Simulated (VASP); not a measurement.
A cell of AlN (zinc blende) near equilibrium:

```yaml
crystal:
  lattice:
    - [0.00000, 2.20055, 2.20055]
    - [2.20055, 0.00000, 2.20055]
    - [2.20055, 2.20055, 0.00000]
  atoms:
    - { symbol: Al, position: [0.00000, 0.00000, 0.00000] }
    - { symbol: N, position: [0.25000, 0.25000, 0.25000] }
```

The numbers are results of PBE GGA, VASP's PBE PAW potentials (set 64) (plane waves; VASP), not measurements.

```tsv
run	ΔE (meV/atom)	σxx	σyy	σzz	largest shear component, with its sign (GPa)	gap (eV)
as it is	0.0	-0.12	-0.12	-0.12	0.00	3.31
after one change	11.5	0.12	0.35	0.35	8.63	3.17
```
Stress is in GPa, positive when the cell is compressed; gaps are those on the k-mesh, and 0.00 means metallic.

**Question.** What was changed between the two runs?
(A) shear strain γ_yz = -4.0 %
(B) uniaxial strain of +1.0 % along z
(C) uniaxial strain of -2.0 % along y
(D) isotropic strain of +0.5 %

**Answer.** A, shear strain γ_yz = -4.0 %

The compound is AlN in the zinc blende structure, a metastable form; wurtzite is the usual one.
